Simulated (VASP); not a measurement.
VASP runs on Rh (fcc) share one base input (PBE GGA, plane waves, VASP's PBE PAW potentials (set 64)) and change the settings named in each case.

### KPOINTS
```
Automatic mesh
0
Gamma
15 15 15
0 0 0
```

POSCAR:
```
Rh
1.9285270
  0.0000000000   1.0000000000   0.9773163663
  0.9705531735   0.0000000000   0.9773163663
  0.9705531735   1.0000000000   0.0000000000
Rh
1
Cart
  0.0000000000   0.0000000000   0.0000000000
```

**INCAR**
```
PREC  =  Accurate
LREAL  =  .False.   # projection in real space or not
ISIF  =  2   # forces and stress, cell fixed
SIGMA  =  0.1   # width (eV)
LWAVE  =  .False.
ALGO  =  Normal   # blocked Davidson
NELM  =  100   # most electronic steps
LCHARG  =  .False.
GGA  =  PE
LASPH  =  .True.   # aspherical one-centre terms
ISMEAR  =  1
LMAXMIX  =  4   # l cut-off of mixed one-centre charges
EDIFF  =  1E-6   # SCF stop (eV)
ENCUT  =  400
SYSTEM  =  Rh
```

POTCAR, in this order: Rh_pv (PBE.64 set). Program: vasp_std.

```
change                                                  E(σ→0) (eV/atom)  pressure (GPa)    −TS (eV)  irreducible k-points
------------------------------------------------------  ----------------  --------------  ----------  --------------------
base run                                                         -7.2390            7.58     -0.0002                   512
KGAMMA = .TRUE., KSPACING = 0.25, KPOINTS file removed        (withheld)      (withheld)  (withheld)                   280
KGAMMA = .FALSE., KSPACING = 0.8, KPOINTS file removed           -7.2095            8.15     -0.0029                    32
KGAMMA = .TRUE., KSPACING = 0.35, KPOINTS file removed           -7.2304            7.69     -0.0012                   125
KGAMMA = .TRUE., KSPACING = 0.5, KPOINTS file removed            -7.1531            9.14     -0.0010                    46
KGAMMA = .FALSE., KSPACING = 0.6, KPOINTS file removed           -7.0885           10.16      0.0022                    27
```

Question: Complete the blanks.

Answer: 
- KGAMMA = .TRUE., KSPACING = 0.25, KPOINTS file removed, E(σ→0) (eV/atom): -7.2424
- KGAMMA = .TRUE., KSPACING = 0.25, KPOINTS file removed, pressure (GPa): 7.42
- KGAMMA = .TRUE., KSPACING = 0.25, KPOINTS file removed, −TS (eV): 0.0006

Left out are runs that ran out of time, are held back, or changed the cell or the kind of run, fixed moments of cells without a moment, rows past the twelfth, gaps on odd meshes, pressures of charged cells and columns that move by less than the noise.

The compound is Rh in the fcc structure. The cell was not relaxed at this level, it is distorted from the ideal structure.
